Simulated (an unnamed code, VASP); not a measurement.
# SiGe: VASP beside the unnamed code, part 2 of 2

One calculation is typed for both programs; each brings its own data sets. How far apart do they land? The cell is generated by rule, not measured, and may not be a known phase. The cell is taken from a series of runs on this material, whose earlier steps may have relaxed, scaled, displaced or heated it; both programs get it as it stands.

VASP 6.6.1 and the unnamed code.

So far. Step 2 (unnamed code: single point, LDA, pair 1): The run ends at a pressure of 0.17 GPa, with forces up to 0.17 eV/Å. Step 3 (VASP: single point, LDA, pair 1): The run ends at a pressure of 0.20 GPa, with forces up to 0.17 eV/Å.

The structure was built from a prototype and need not be the compound's stable phase.

**5. The unnamed code: single point, LDA, pair 2**

Level of this step: the unnamed code beside VASP: Kohn-Sham DFT, plane waves, LDA (unnamed code).

With cell and atoms fixed, the geometry can't cause a difference; cores, projectors, grids and the points listed under the comparison can.

The cell is taken from a series of runs on this material, whose earlier steps may have relaxed, scaled, displaced or heated it; both programs get it as it stands.

Input file input.yaml:

```yaml
crystal:
  lattice:
    - [-3.1839675854, 0.0, 3.1839675854]
    - [-3.1839675854, 3.1839675854, 0.0]
    - [-6.3679351708, -3.1839675854, -3.1839675854]
  atoms:
    - { symbol: Ge, position: [0.2548226034, 0.2548226034, 0.2355321897] }
    - { symbol: Ge, position: [-0.0048226034, -0.0048226034, 0.0144678103] }
    - { symbol: Ge, position: [0.7451773966, 0.7451773966, 0.7644678103] }
    - { symbol: Ge, position: [0.5048226034, 0.5048226034, 0.4855321897] }
    - { symbol: Si, position: [0.8650268254, 0.8650268254, 0.4049195239] }
    - { symbol: Si, position: [0.625, 0.625, 0.125] }
    - { symbol: Si, position: [0.3849731746, 0.3849731746, 0.8450804761] }
    - { symbol: Si, position: [0.125, 0.125, 0.625] }
kpoints:
  mp_grid: { grid: [9, 9, 8] }
hamiltonian:
  xc: lda
scf:
  occupations: { method: methfessel_paxton, width: 0.15 }
output:
  forces: true
  stress: true
  eigenvalues: true
```

Command:

```sh
dft run input.yaml --threads 4 --pin off --max-ram 7168MiB --backend cpu --events-out ev --progress --plain --runs-dir out
```

Numbers of over 12 decimals in the logs are rounded to 6 here.

The program printed:

```text
[...]
Crystal: 8 atoms, lattice volume = 129.112 Å³
Basis set: ecut = 420 eV, 2503 PW (Γ)
Bands: 44, of which v1, the nominal top of the filled ones, is band 36 counted from 1 (35 counted from 0)
Symmetry: 4 space group operations
k-points: 185 of 648
[...]
k-point 0: bands = [... 32 lower, 8.5826, 8.5827, 8.8925, 8.8932, 8.9712, 10.3602, 10.5533, 10.5738, ... 4 higher]
  k-point 1: bands = [... 32 lower, 8.3362, 8.3364, 9.2340, 9.2344, 9.6151, 9.8781, 10.4209, 10.4217, ... 4 higher]
  k-point 2: bands = [... 32 lower, 8.3209, 8.3498, 8.8839, 9.7614, 9.7617, 10.0475, 10.0482, 11.0836, ... 4 higher]
  k-point 184: bands = [... 32 lower, 8.9103, 9.1750, 11.7032, 12.0856, 12.2086, 12.3926, 12.4871, 12.5833, ... 4 higher]
[key lines of the parts left out:]
SCF converged after 7 iterations
Free energy (F): -19294.079473 eV
Fermi energy:    11.023214 eV
P = ⅓ Tr σ = 0.2672 GPa (2.672 kbar)
```

It took 15 s on 4 threads of Arm Neoverse V2, shared host.

The run ends at a pressure of 0.27 GPa, with forces up to 0.26 eV/Å.

**6. VASP: single point, LDA, pair 2**

The same cell, functional (in two slightly different forms), mesh and smearing now go to VASP, with its own data sets.

Input file INCAR:

```
SYSTEM = SiGe
PREC = Accurate
ENCUT = 500
EDIFF = 1E-06
NELM = 120
ISMEAR = 1
SIGMA = 0.15
LREAL = .FALSE.
ALGO = Normal
GGA = PW92
NBANDS = 44
LORBIT = 11
LWAVE = .FALSE.
LCHARG = .FALSE.
ISIF = 2
LASPH = .TRUE.
GGA_COMPAT = .FALSE.
KPAR = 2
```

Input file POSCAR:

```
SiGe
1.0
   -3.1839675854      0.0000000000      3.1839675854
   -3.1839675854      3.1839675854      0.0000000000
   -6.3679351708     -3.1839675854     -3.1839675854
Ge Si
4 4
Direct
    0.2548226034      0.2548226034      0.2355321896
    0.9951773966      0.9951773966      0.0144678102
    0.7451773966      0.7451773966      0.7644678102
    0.5048226034      0.5048226034      0.4855321896
    0.8650268254      0.8650268254      0.4049195238
    0.6250000000      0.6250000000      0.1249999999
    0.3849731746      0.3849731746      0.8450804760
    0.1250000000      0.1250000000      0.6249999999
```

Input file KPOINTS:

```
Automatic mesh
0
Gamma
9 9 8
0 0 0
```

Potentials, in the order of the species: Ge_d and Si (LDA family, release 64).

Command:

```sh
mpirun -np 2 vasp_std
```

The program printed:

```text
[banner, memory and clock lines left out]
running    2 mpi-ranks, on    1 nodes
[...]
[... a notice as in an earlier step ...]

 LDA part: xc-table for (Slater(with rela. corr.)+PW92), standard interpolation
 [... a notice as in an earlier step ...]

 POSCAR, INCAR and KPOINTS ok, starting setup
[...]
entering main loop
       N       E                     dE             d eps       ncg     rms          rms(c)
DAV:   1     0.707519478503E+03    0.70752E+03   -0.32099E+04 19320   0.376E+03
DAV:   2     0.903940277088E+02   -0.61713E+03   -0.60076E+03 16280   0.909E+02
DAV:   3    -0.325029118640E+02   -0.12290E+03   -0.11970E+03 17952   0.215E+02
DAV:   4    -0.411460943567E+02   -0.86432E+01   -0.83993E+01 19912   0.609E+01
[...]
DAV:  11    -0.411795677379E+02    0.91632E-05   -0.89819E-05 20088   0.711E-02    0.112E-02
DAV:  12    -0.411795670706E+02    0.66738E-06   -0.11058E-05 19380   0.318E-02    0.742E-03
DAV:  13    -0.411795671027E+02   -0.32167E-07   -0.13317E-06 10520   0.132E-02
   1 F= -.41179567E+02 E0= -.41179669E+02  d E =0.304652E-03
```

From OUTCAR (step 6):

```text
  Total        0.2473288      0.2473288      0.2473288     -0.4854912     -0.4854912     -0.4854912
  in kB        3.0691589      3.0691589      3.0691589     -6.0245697     -6.0245697     -6.0245697
  external PRESSURE =       3.0691589 kB  Pullay stress =       0.0000000 kB

 POSITION                                       TOTAL-FORCE (eV/Angst)
 -----------------------------------------------------------------------------------
     -3.12255      0.06142      0.06142         0.149213      0.149213      0.149213
     -6.42936      3.12255      3.12255        -0.149213     -0.149213     -0.149213
     -9.61332     -0.06142     -0.06142        -0.068694     -0.068694     -0.068694
     -6.30652      0.06142      0.06142         0.068694      0.068694      0.068694
     -8.08694      1.46497      1.46497        -0.083993     -0.083993     -0.083993
     -4.77595      1.59198      1.59198         0.000000      0.000000     -0.000000
     -7.83290     -1.46497     -1.46497         0.083993      0.083993      0.083993
     -4.77595     -1.59198     -1.59198         0.000000      0.000000     -0.000000
 -----------------------------------------------------------------------------------
    total drift:                               -0.000001      0.000000      0.000000

  FREE ENERGIE OF THE ION-ELECTRON SYSTEM (eV)
  ---------------------------------------------------
  free  energy   TOTEN  =       -41.1795671027 eV

  energy  without entropy=      -41.1798717547  energy(sigma->0) =      -41.17966865

[... 2 parts as in an earlier step ...]

[... 1 further part left out ...]
[key lines of the parts left out:]
E-fermi :   8.3692
```

The run ends at a pressure of 0.31 GPa, with forces up to 0.26 eV/Å.

**7. Comparison**

Both answers:

```
      quantity  unnamed  VASP  difference
pressure (GPa)    0.27  0.31       -0.04
```

Forces (eV/Å; atoms numbered as in POSCAR):

```
atom         unnamed x, y, z            VASP x, y, z
 Ge1     0.147, 0.148, 0.148     0.149, 0.149, 0.149
 Ge2  -0.147, -0.148, -0.148  -0.149, -0.149, -0.149
 Ge3  -0.069, -0.067, -0.067  -0.069, -0.069, -0.069
 Ge4     0.069, 0.067, 0.067     0.069, 0.069, 0.069
 Si5  -0.083, -0.082, -0.082  -0.084, -0.084, -0.084
 Si6     0.000, 0.000, 0.000     0.000, 0.000, 0.000
 Si7     0.083, 0.082, 0.082     0.084, 0.084, 0.084
 Si8     0.000, 0.000, 0.000     0.000, 0.000, 0.000
```

The forces differ by 1.5 meV/Å r.m.s., which is 1.6 % of the r.m.s. force of 0.092 eV/Å (both taken over all components).

**8. VASP: single point, LDA, pair 3**

With cell and atoms fixed, the geometry can't cause a difference; cores, projectors, grids and the points listed under the comparison can.

INCAR is that of step 6.

Input file POSCAR:

```
SiGe
1.0
   -3.1839675854      0.0000000000      3.1839675854
   -3.1839675854      3.1839675854      0.0000000000
   -6.3679351708     -3.1839675854     -3.1839675854
Ge Si
4 4
Direct
    0.2570146959      0.2570146959      0.2289559123
    0.9929853041      0.9929853041      0.0210440877
    0.7429853041      0.7429853041      0.7710440877
    0.5070146959      0.5070146959      0.4789559123
    0.8604935641      0.8604935641      0.4185193076
    0.6250000000      0.6250000000      0.1250000000
    0.3895064359      0.3895064359      0.8314806924
    0.1250000000      0.1250000000      0.6250000000
```

KPOINTS is that of step 6.

Command:

```sh
mpirun -np 2 vasp_std
```

The program printed:

```text
[... set-up lines as in an earlier step ...]
 entering main loop
       N       E                     dE             d eps       ncg     rms          rms(c)
DAV:   1     0.702222490937E+03    0.70222E+03   -0.31896E+04 19472   0.378E+03
DAV:   2     0.888258158932E+02   -0.61340E+03   -0.59690E+03 16280   0.904E+02
DAV:   3    -0.328130438656E+02   -0.12164E+03   -0.11849E+03 17880   0.215E+02
DAV:   4    -0.412458249906E+02   -0.84328E+01   -0.81994E+01 20112   0.607E+01
[...]
DAV:  11    -0.412431475255E+02    0.10215E-04   -0.10505E-04 22124   0.643E-02    0.140E-02
DAV:  12    -0.412431464996E+02    0.10258E-05   -0.16530E-05 20088   0.489E-02    0.947E-03
DAV:  13    -0.412431464304E+02    0.69198E-07   -0.17944E-06 11188   0.120E-02
   1 F= -.41243146E+02 E0= -.41243012E+02  d E =-.403410E-03
```

Parts of OUTCAR (step 8):

```text
  Total        0.4175982      0.4175982      0.4175982     -0.4367675     -0.4367675     -0.4367675
  in kB        5.1820705      5.1820705      5.1820705     -5.4199459     -5.4199459     -5.4199459
  external PRESSURE =       5.1820705 kB  Pullay stress =       0.0000000 kB

 POSITION                                       TOTAL-FORCE (eV/Angst)
 -----------------------------------------------------------------------------------
     -3.09463      0.08934      0.08934         0.191745      0.191745      0.191745
     -6.45727      3.09463      3.09463        -0.191745     -0.191745     -0.191745
     -9.64124     -0.08934     -0.08934        -0.059487     -0.059487     -0.059487
     -6.27860      0.08934      0.08934         0.059487      0.059487      0.059487
     -8.14467      1.40723      1.40723        -0.045372     -0.045372     -0.045372
     -4.77595      1.59198      1.59198        -0.000000     -0.000000     -0.000000
     -7.77517     -1.40723     -1.40723         0.045372      0.045372      0.045372
     -4.77595     -1.59198     -1.59198        -0.000000     -0.000000     -0.000000
 -----------------------------------------------------------------------------------
    total drift:                               -0.000000     -0.000000     -0.000000

  FREE ENERGIE OF THE ION-ELECTRON SYSTEM (eV)
  ---------------------------------------------------
  free  energy   TOTEN  =       -41.2431464304 eV

  energy  without entropy=      -41.2427430207  energy(sigma->0) =      -41.24301196

[... 2 parts as in an earlier step ...]

[... 1 further part left out ...]
[key lines of the parts left out:]
E-fermi :   8.3528
```

The run ends at a pressure of 0.52 GPa, with forces up to 0.33 eV/Å.

**9. The unnamed code: single point, LDA, pair 3**

The same cell, functional (in two slightly different forms), mesh and smearing now go to the unnamed code, which takes its cutoff from its data sets.

The cell is taken from a series of runs on this material, whose earlier steps may have relaxed, scaled, displaced or heated it; both programs get it as it stands.

Input file input.yaml:

```yaml
crystal:
  lattice:
    - [-3.1839675854, 0.0, 3.1839675854]
    - [-3.1839675854, 3.1839675854, 0.0]
    - [-6.3679351708, -3.1839675854, -3.1839675854]
  atoms:
    - { symbol: Ge, position: [0.2570146959, 0.2570146959, 0.2289559123] }
    - { symbol: Ge, position: [-0.0070146959, -0.0070146959, 0.0210440877] }
    - { symbol: Ge, position: [0.7429853041, 0.7429853041, 0.7710440877] }
    - { symbol: Ge, position: [0.5070146959, 0.5070146959, 0.4789559123] }
    - { symbol: Si, position: [0.8604935641, 0.8604935641, 0.4185193076] }
    - { symbol: Si, position: [0.625, 0.625, 0.125] }
    - { symbol: Si, position: [0.3895064359, 0.3895064359, 0.8314806924] }
    - { symbol: Si, position: [0.125, 0.125, 0.625] }
kpoints:
  mp_grid: { grid: [9, 9, 8] }
hamiltonian:
  xc: lda
scf:
  occupations: { method: methfessel_paxton, width: 0.15 }
output:
  forces: true
  stress: true
  eigenvalues: true
```

Command:

```sh
dft run input.yaml --threads 4 --pin off --max-ram 7168MiB --backend cpu --events-out ev --progress --plain --runs-dir out
```

The program printed:

```text
[...]
Crystal: 8 atoms, lattice volume = 129.112 Å³
Basis set: ecut = 420 eV, 2503 PW (Γ)
Bands: 44, of which v1, the nominal top of the filled ones, is band 36 counted from 1 (35 counted from 0)
Symmetry: 4 space group operations
k-points: 185 of 648
[...]
k-point 0: bands = [... 32 lower, 8.6080, 8.6080, 8.8520, 8.8521, 8.9965, 10.3768, 10.5418, 10.5737, ... 4 higher]
  k-point 1: bands = [... 32 lower, 8.3628, 8.3629, 9.1960, 9.1960, 9.5843, 9.9141, 10.4195, 10.4202, ... 4 higher]
  k-point 2: bands = [... 32 lower, 8.3296, 8.3300, 8.8915, 9.6944, 9.6944, 10.0486, 10.0492, 11.0976, ... 4 higher]
  k-point 184: bands = [... 32 lower, 8.9540, 9.2992, 11.5937, 12.0024, 12.1138, 12.5376, 12.5447, 12.6271, ... 4 higher]
[key lines of the parts left out:]
SCF converged after 6 iterations
Free energy (F): -19294.142159 eV
Fermi energy:    11.006398 eV
P = ⅓ Tr σ = 0.5062 GPa (5.062 kbar)
```

It took 15 s on 4 threads of Arm Neoverse V2, shared host.

The run ends at a pressure of 0.51 GPa, with forces up to 0.33 eV/Å.

**10. Comparison**

Compared:

```
      quantity  unnamed  VASP  difference
pressure (GPa)    0.51  0.52       -0.01
```

Forces (eV/Å; atoms numbered as in POSCAR):

```
atom         unnamed x, y, z            VASP x, y, z
 Ge1     0.190, 0.191, 0.191     0.192, 0.192, 0.192
 Ge2  -0.190, -0.191, -0.191  -0.192, -0.192, -0.192
 Ge3  -0.061, -0.058, -0.058  -0.059, -0.059, -0.059
 Ge4     0.061, 0.058, 0.058     0.059, 0.059, 0.059
 Si5  -0.049, -0.041, -0.041  -0.045, -0.045, -0.045
 Si6     0.000, 0.000, 0.000     0.000, 0.000, 0.000
 Si7     0.049, 0.041, 0.041     0.045, 0.045, 0.045
 Si8     0.000, 0.000, 0.000     0.000, 0.000, 0.000
```

The forces differ by 2.3 meV/Å r.m.s., which is 2.2 % of the r.m.s. force of 0.103 eV/Å (both taken over all components).

**11. Outcome**

```yaml
r_m_s_force_difference_single_point_lda_pair_1: 0.95 meV/Å
r_m_s_force_difference_single_point_lda_pair_2: 1.5 meV/Å
r_m_s_force_difference_single_point_lda_pair_3: 2.3 meV/Å
```

The r.m.s. force difference is 2.3 meV/Å (single point, LDA, pair 3), within the 12 meV/Å picked in this series as the mark of a large difference. 3 further pairs of this series are not shown here. Such differences can come from data sets, numerical settings and the points named under the comparisons, not from the functional's error against experiment.

[Lines on the potential files, build, host, timing and source positions are cut from VASP's logs without a mark.]

[Logs are printed without paths, hosts, clocks, repeated set-up lines and the standing remarks that a program may print on its own settings, such as how far it seeks lower states.]

[Hosts, paths, dates, database ids (printed as entryN), source tags and the programs' standing remarks are cut or masked in the printed files.]

[VASP runs that did not converge can be left out without a line of their own.]
